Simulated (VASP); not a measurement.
VASP runs on TiCo (CsCl type) share one base input (PBE GGA, plane waves, VASP's PBE PAW potentials (set 64)) and change the settings named in each case.

File KPOINTS:
```
Automatic mesh
0
Gamma
11 11 11
0 0 0
```

**INCAR**
```
! general
SYSTEM   =  TiCo
PREC     =  Accurate
ENCUT    =  400   ! plane-wave cut-off (eV)
LREAL    =  .False.   ! projection in real space or not
LASPH    =  .True.

! electronic loop
EDIFF    =  1E-6
NELM     =  100
ALGO     =  Normal
LMAXMIX  =  4   ! l cut-off of mixed one-centre charges

! smearing
ISMEAR   =  1   ! Methfessel-Paxton
SIGMA    =  0.1   ! width (eV)

! functional
GGA      =  PE   ! PBE

! ions
ISIF     =  2   ! forces and stress, cell fixed

! output
LWAVE    =  .False.
LCHARG   =  .False.
```

### POSCAR
```
TiCo
1
    3.0114220000     0.0000000000     0.0000000000
    0.0000000000     3.0177400000     0.0000000000
    0.0000000000     0.0000000000     3.0244450000
Ti Co
1 1
Direct
  0.0000000000   0.0000000000   0.0000000000
  0.5309000000   0.5000000000   0.5000000000
```

POTCAR, in this order: Ti_sv Co (PBE.64 set). Program: vasp_std.

```json
[
 {"change": "base run", "E(σ→0) (eV/atom)": "-7.7916", "pressure (GPa)": "-7.99", "largest force (eV/Å)": "0.325", "−TS (eV)": "0.0004"},
 {"change": "ENCUT = 520, POTCAR Ti Co (PBE.64 set)", "E(σ→0) (eV/atom)": "-7.7404", "pressure (GPa)": "-8.34", "largest force (eV/Å)": "0.300", "−TS (eV)": "0.0004"},
 {"change": "ENCUT = 520, POTCAR Ti_sv Co_pv (PBE.64 set)", "E(σ→0) (eV/atom)": "-7.7952", "pressure (GPa)": "-7.19", "largest force (eV/Å)": "0.329", "−TS (eV)": "0.0004"},
 {"change": "ENCUT = 520, POTCAR Ti_sv Co_sv (PBE.64 set)", "E(σ→0) (eV/atom)": "-7.8261", "pressure (GPa)": "-8.65", "largest force (eV/Å)": "0.330", "−TS (eV)": "0.0003"},
 {"change": "ENCUT = 520, POTCAR Ti_pv Co (PBE.64 set)", "E(σ→0) (eV/atom)": "-7.7750", "pressure (GPa)": "-7.44", "largest force (eV/Å)": "0.323", "−TS (eV)": "0.0004"},
 {"change": "ENCUT = 520", "E(σ→0) (eV/atom)": "-7.7955", "pressure (GPa)": "-7.34", "largest force (eV/Å)": "0.323", "−TS (eV)": "0.0004"},
 {"change": "ENCUT = 800", "E(σ→0) (eV/atom)": "-7.7957", "pressure (GPa)": "-7.40", "largest force (eV/Å)": "0.323", "−TS (eV)": "0.0004"}
]
```
 Energies of different potentials or functionals have different zeros.  The base run's pressure lies -0.60 GPa from that at 800 eV (Pulay error). The cutoff was tested only for Ti_sv with Co. Co_sv is harder, so its pressure at 520 eV may still hold a Pulay error, and its distance from the other rows isn't purely an effect of the potential.

Left out are runs that ran out of time, are held back, or changed the cell or the kind of run, fixed moments of cells without a moment, rows past the twelfth, gaps on odd meshes, pressures of charged cells and columns that move by less than the noise.

The compound is TiCo in the CsCl type structure. The cell was not relaxed at this level, it is distorted from the ideal structure. The run is not spin-polarised, so no magnetic state was tried. The electron count is odd and the run is not spin-polarised, which forces a metal.
